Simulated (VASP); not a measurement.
VASP runs on AlFeF$_{5}$ (space group Immm) share one base input (PBEsol GGA, plane waves, VASP's PBE PAW potentials (set 64)) and change the settings named in each case.

POSCAR:
```
AlFeF5
7.448450
 -0.2386221294   0.4143197578   0.5000000000
  0.2386221294  -0.4143197578   0.5000000000
  0.2386221294   0.4143197578  -0.5000000000
Al Fe F
1 1 5
Cart
  0.0000000000   0.0000000000   0.5000000000
  0.0000000000   0.0000000000   0.0000000000
 -0.0000000000   0.2437028815   0.5000000000
  0.2386221294   0.1706168763   0.0000000000
 -0.0000000000  -0.0000000000   0.2595700000
 -0.0000000000  -0.0000000000   0.7404300000
  0.0000000000   0.4143197578   0.0000000000
```

File KPOINTS:
```
Automatic mesh
0
G
 4 4 4
0 0 0
```

**INCAR**
```
ALGO  =  Normal
EDIFF  =  1E-6
ENCUT  =  400
GGA  =  PS
ISIF  =  2
ISMEAR  =  -1
ISPIN  =  2
LASPH  =  T
LCHARG  =  F
LMAXMIX  =  4
LORBIT  =  11
LREAL  =  F
LWAVE  =  F
NELM  =  100
PREC  =  Accurate
SIGMA  =  0.05
SYSTEM  =  AlFeF5
```

POTCAR, in this order: Al Fe F (PBE.64 set). Program: vasp_std. The INCAR's line for the spin-polarised start is left out here.

```
change                                                                        E(σ→0) (eV/atom)  pressure (GPa)  largest force (eV/Å)  gap on the mesh (eV)  −TS (eV)
----------------------------------------------------------------------------  ----------------  --------------  --------------------  --------------------  --------
base run                                                                               -6.0608          -10.32                 0.309                  0.35   -0.0059
GGA removed, POTCAR Al Fe F (LDA.64 set)                                               -6.3724               ?                     ?                     ?         ?
KPOINTS 2×2×2 Γ-centred mesh                                                           -6.0616          -10.22                 0.309                  0.36   -0.0055
LDAU = .TRUE., LDAUJ = 0 0 0, LDAUL = -1 2 -1, LDAUTYPE = 2, LDAUU = 0 4.0 0           -5.9484           -9.97                 0.143                  3.75    0.0000
```

Fill in the missing entries.

- GGA removed, POTCAR Al Fe F (LDA.64 set), pressure (GPa): -15.15
- GGA removed, POTCAR Al Fe F (LDA.64 set), largest force (eV/Å): 0.268
- GGA removed, POTCAR Al Fe F (LDA.64 set), gap on the mesh (eV): 0.07
- GGA removed, POTCAR Al Fe F (LDA.64 set), −TS (eV): -0.0440

Energies of different potentials or functionals have different zeros.  The run has a spin-polarised start. Other spin orders were not tried in this run. At 400 eV the pressure can carry a Pulay error.

Left out are runs that ran out of time, are held back, or changed the cell or the kind of run, fixed moments of cells without a moment, rows past the twelfth, gaps on odd meshes, pressures of charged cells and columns that move by less than the noise.

The structure comes from a computed database's AlFeF5 entry (Immm); how it stands against other phases isn't given here. The cell was not relaxed at this level, forces remain on its atoms.
